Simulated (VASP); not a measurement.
TiTe2 (space group P-3m1): the measured cell of entry 1008063 of the Crystallography Open Database is

```
TiTe2
1.0
    3.77700     0.00000     0.00000
   -1.88850     3.27098     0.00000
    0.00000     0.00000     6.49800
Ti Te
1 2
Cartesian
  0.00000   0.00000   0.00000
  1.88850   1.09032   1.70767
  0.00000   2.18065   4.79033
```

Calculation: PBE GGA with D3 dispersion (Becke-Johnson damping), VASP's PBE PAW potentials (set 64) (plane waves; VASP 6.6.1). Run with 400 eV cut-off, 11×11×6 Γ-centred mesh, tetrahedra with Blöchl corrections, potentials Ti_sv Te.

The calculation is for a static lattice at zero pressure; the measurement, whose temperature isn't given here, holds thermal and zero-point expansion. The entry's conditions were not checked, so it may have been measured under pressure.

Q: How far does the relaxed conventional cell lie from the measured one?

A: 
```json
[
 {"": "a (Å)", "measured": "3.777", "computed": "3.693", "difference": "-2.2 %"},
 {"": "c (Å)", "measured": "6.498", "computed": "6.363", "difference": "-2.1 %"},
 {"": "V (Å³/atom)", "measured": "26.76", "computed": "25.05", "difference": "-6.4 %"}
]
```

The structure comes from a measured TiTe2 entry (P-3m1) of the Crystallography Open Database, whose conditions weren't checked. It was relaxed first, which changed the volume by -6 %. Symmetry was kept, so distortions that lower it aren't found.
